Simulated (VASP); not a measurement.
A convergence study with VASP on CuAu (L1_0): a few settings are varied, all else stays as given below, so the limit is that of these other settings. The cell's lengths are 1 % over those of the tabulated start and one atom is moved, so it is off equilibrium.

```
AuCu
1.0
    2.82800     0.00000     0.00000
    0.00000     2.82800     0.00000
    0.00000     0.00000     3.70670
Cu Au
1 1
Direct
  0.00000   0.00000   0.00000
  0.52143   0.50000   0.50000
```

These are PBE GGA, VASP's PBE PAW potentials (set 64) (plane waves; VASP) values and carry that method's errors. The last row used: LREAL = Auto, 600 eV cut-off, 10×10×8 Γ-centred mesh, first-order Methfessel-Paxton smearing of 0.10 eV, potentials Cu Au.

```tsv
setting	E (eV/atom)	pressure (GPa)	largest force (eV/Å)	plane waves
ENCUT = 300, LREAL = .FALSE., PREC = Normal	-3.5298	0.71	0.198	364
ENCUT = 400, LREAL = .FALSE., PREC = Normal	-3.5259	1.81	0.198	560
ENCUT = 500, LREAL = .FALSE., PREC = Normal	-3.5254	2.08	0.198	773
ENCUT = 600, LREAL = .FALSE., PREC = Normal	-3.5255	2.18	0.198	1016
ENCUT = 500, LREAL = .FALSE., PREC = Accurate	-3.5254	2.08	0.198	773
ENCUT = 600, LREAL = .FALSE., PREC = Accurate	-3.5255	2.19	0.198	1016
ENCUT = 300, LREAL = Auto, PREC = Normal	-3.5304	0.75	0.207	364
ENCUT = 400, LREAL = Auto, PREC = Normal	-3.5265	1.82	0.196	560
ENCUT = 500, LREAL = Auto, PREC = Normal	-3.5259	2.10	0.205	773
ENCUT = 600, LREAL = Auto, PREC = Normal	-3.5259	(withheld)	0.191	1016
ENCUT = 300, LREAL = Auto, PREC = Accurate	-3.5295	0.72	0.197	364
ENCUT = 400, LREAL = Auto, PREC = Accurate	-3.5262	1.80	0.197	560
ENCUT = 500, LREAL = Auto, PREC = Accurate	(withheld)	2.08	0.198	773
ENCUT = 600, LREAL = Auto, PREC = Accurate	-3.5259	2.19	0.198	1016
```

**Question.** Complete the blanks.

**Answer.** 
- ENCUT = 600, LREAL = Auto, PREC = Normal, pressure (GPa): 2.21
- ENCUT = 500, LREAL = Auto, PREC = Accurate, E (eV/atom): -3.5258

Left out are rungs that failed or repeat a setting and relaxations that didn't move; long series are thinned to 24 rows.

The compound is CuAu in the L1_0 structure. The cell was not relaxed at this level, it is distorted from the ideal structure.
